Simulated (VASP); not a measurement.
Input:

```
CELL_PARAMETERS angstrom
      4.35366     0.00000     0.00000
      0.00000     7.10949     0.00000
      0.00000     0.00000    29.38777
ATOMIC_POSITIONS crystal
  Ba 0.45886 0.50000 0.29339
  Ba 0.88663 0.00000 0.36038
  Ba 0.15485 0.50000 0.43025
  Ba 0.50000 0.00000 0.50000
  Ba 0.84515 0.50000 0.56975
  Ba 0.11337 0.00000 0.63962
  Ba 0.54114 0.50000 0.70661
```

Level of theory: PBE GGA, VASP's PBE PAW potentials (set 64) (plane waves; VASP). Settings: PREC = Normal, 400 eV cut-off, 7×4×1 Γ-centred mesh, first-order Methfessel-Paxton smearing of 0.10 eV, potentials Ba_sv.

Unless said otherwise, spin-orbit coupling is left out, though it shifts the bands of the heavy elements here.

Predict the energy per atom (σ→0), band gap (on the k-mesh) with the smallest direct gap where there is one.

| Property | Value |
|---|---|
| band gap (on the k-mesh) | none (metal, semimetal or under 0.01 eV) |
| energy per atom (σ→0) | -1.701 eV/atom |

The absolute energy has meaning only against runs of the same code, potentials and settings.

The cell is a thin slab with vacuum, built from Ba (bcc): (211) face.
